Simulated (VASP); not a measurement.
Data:

```xyz
2
Lattice="0.0000 2.5700 2.5700 2.5700 0.0000 2.5700 2.5700 2.5700 0.0000" Properties=species:S:1:pos:R:3 pbc="T T T"
Eu     0.0000     0.0000     0.0000
O      2.5700     2.5700     2.5700
```

Computed with r2SCAN meta-GGA, VASP's PBE PAW potentials (set 64) (plane waves; VASP). Run with 520 eV cut-off, 8×8×8 Γ-centred mesh, Gaussian smearing of 0.050 eV, potentials Eu_2 O.

The 4f electrons are frozen in the core of the lanthanide potential, so 4f levels, which can set the real gap, and their magnetism are missing. Energy and stress use the plane-wave basis of the starting cell.

Task: The ions, cell shape and volume are relaxed. Give the cell that the relaxation ends in.

Result: 
```xyz
2
Lattice="0.0000 2.4661 2.4661 2.4661 0.0000 2.4661 2.4661 2.4661 0.0000" Properties=species:S:1:pos:R:3 pbc="T T T"
Eu     0.0000     2.4661     2.4661
O      2.4661     2.4661     2.4661
```
Space group Fm-3m (225), at a tolerance of 0.03 Å.

Task: How do energy and volume change from the first to the last step?

Result: The energy (σ→0) changes by -78.9 meV/atom and the volume by -11.6 %, in 4 ionic steps.

The compound is EuO in the rock salt structure. This run relaxes it. Symmetry was kept, so distortions that lower it aren't found.
